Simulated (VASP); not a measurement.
Consider the following.

```xyz
5
Lattice="9.6008 -2.0648 0.0005 9.6008 2.0648 0.0005 9.1566 0.0000 3.5492" Properties=species:S:1:pos:R:3 pbc="T T T"
Bi    11.3484     0.0000     1.4207
Bi    17.0098     0.0000     2.1294
Se     0.0000     0.0000     0.0000
Se     5.9963     0.0000     0.7507
Se    22.3620     0.0000     2.7994
```

Method: PBEsol GGA, VASP's PBE PAW potentials (set 64) (plane waves; VASP). Numerical set-up: 520 eV cut-off, 7×7×7 Γ-centred mesh, tetrahedra with Blöchl corrections, potentials Bi_d Se.

The cores are frozen, which limits the accuracy of field gradients. Spin–orbit coupling is left out, though it is strong in bismuth and can change the small gradient there. Without a dispersion term in the relaxation, distances and binding between the weakly bound layers, chains or molecules are unreliable, and so is what depends on them.

Give the principal components of the electric field gradient (V/Å²) and the asymmetry η at each nucleus.

```csv
atom,Vxx,Vyy,Vzz,η
Bi1,-2.5,-2.5,5.0,0.00
Bi2,-2.5,-2.5,5.0,0.00
Se3,-33.3,-33.3,66.7,0.00
Se4,3.0,3.0,-6.0,0.00
Se5,3.0,3.0,-6.0,0.00
```

The compound is Bi2Se3 in the tetradymite structure. It was relaxed first.
